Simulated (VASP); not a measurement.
All values below come from PBE GGA with D4 dispersion, VASP's PBE PAW potentials (set 64) (plane waves; VASP).

VASP ran on this input.

### INCAR
```
PREC=Accurate
LASPH=.True.   # aspherical one-centre terms
ALGO=Normal
EDIFF=1E-7   # SCF stop (eV)
SIGMA=0.1   # width (eV)
ISMEAR=1
NELM=100
IVDW=13   # D4
GGA=PE   # PBE
LREAL=.False.
LCHARG=.False.
ENCUT=520   # plane-wave cut-off (eV)
SYSTEM=NbN
LMAXMIX=4
ISIF=2   # forces and stress, cell fixed
LWAVE=.False.
```

File POSCAR:
```
NbN
1
    0.0000000000     2.2367862478     2.2367862478
    2.2367862478     0.0000000000     2.2367862478
    2.2367862478     2.2367862478     0.0000000000
Nb N
1 1
Direct
  0.0000000000   0.0000000000   0.0000000000
  0.5000000000   0.5000000000   0.5000000000
```

### KPOINTS
```
kpoints
0
G
  14 14 14
0 0 0
```

POTCAR, in this order: Nb_sv N (PBE.64 set). Program: vasp_std.

What VASP printed:

OSZICAR:
```
       N       E                     dE             d eps       ncg     rms          rms(c)
DAV:   1     0.168752175032E+03    0.16875E+03   -0.10490E+04  2704   0.145E+03
DAV:   2    -0.133595348177E+02   -0.18211E+03   -0.17553E+03  3162   0.498E+02
DAV:   3    -0.233658513495E+02   -0.10006E+02   -0.96708E+01  3822   0.993E+01
DAV:   4    -0.239697116184E+02   -0.60386E+00   -0.60011E+00  4047   0.243E+01
DAV:   5    -0.239894879212E+02   -0.19776E-01   -0.19767E-01  4042   0.350E+00    0.122E+01
DAV:   6    -0.207097411029E+02    0.32797E+01   -0.16593E+01  4320   0.380E+01    0.462E+00
DAV:   7    -0.205260178273E+02    0.18372E+00   -0.10209E+00  4006   0.108E+01    0.256E+00
DAV:   8    -0.205100905964E+02    0.15927E-01   -0.20183E-01  3733   0.498E+00    0.810E-01
DAV:   9    -0.205064164903E+02    0.36741E-02   -0.35880E-02  3779   0.207E+00    0.461E-01
DAV:  10    -0.205064300775E+02   -0.13587E-04   -0.21128E-03  3883   0.590E-01    0.152E-01
DAV:  11    -0.205063233819E+02    0.10670E-03   -0.78857E-04  3751   0.286E-01    0.411E-02
DAV:  12    -0.205063225800E+02    0.80182E-06   -0.51331E-05  3483   0.808E-02    0.708E-03
DAV:  13    -0.205063223635E+02    0.21653E-06   -0.45001E-06  4527   0.263E-02    0.657E-03
DAV:  14    -0.205063228234E+02   -0.45987E-06   -0.28280E-07  2904   0.745E-03    0.889E-04
DAV:  15    -0.205063228989E+02   -0.75514E-07   -0.23562E-08  1747   0.251E-03
   1 F= -.21200939E+02 E0= -.21200736E+02  d E =-.608870E-03
```

File OUTCAR:
```
------------------------ aborting loop because EDIFF is reached ----------------------------------------
  Edisp (eV):   -0.69462
  FORCE on cell =-STRESS in cart. coord.  units (eV):
  Direction    XX          YY          ZZ          XY          YZ          ZX
  --------------------------------------------------------------------------------------
  Total      -2.27756    -2.27756    -2.27756     0.00000    -0.00000    -0.00000
  in kB    -163.03372  -163.03372  -163.03372     0.00000    -0.00000    -0.00000
  external pressure =     -163.03 kB  Pullay stress =        0.00 kB
  volume of cell :       22.38
      direct lattice vectors                 reciprocal lattice vectors
     0.000000000  2.236786248  2.236786248    -0.223534994  0.223534994  0.223534994
     2.236786248  0.000000000  2.236786248     0.223534994 -0.223534994  0.223534994
     2.236786248  2.236786248  0.000000000     0.223534994  0.223534994 -0.223534994
  FREE ENERGIE OF THE ION-ELECTRON SYSTEM (eV)
  ---------------------------------------------------
  free  energy   TOTEN  =       -21.2009393069 eV

  energy  without entropy=      -21.2003304370  energy(sigma->0) =      -21.20073635
```
(Selected blocks of OUTCAR.)

The compound is NbN in the rock salt structure, the cubic δ form, which competes with hexagonal ones. This cell is one point of a volume scan, at 1.06 of the reference volume. VASP warned that the highest band is occupied, so more bands are needed.
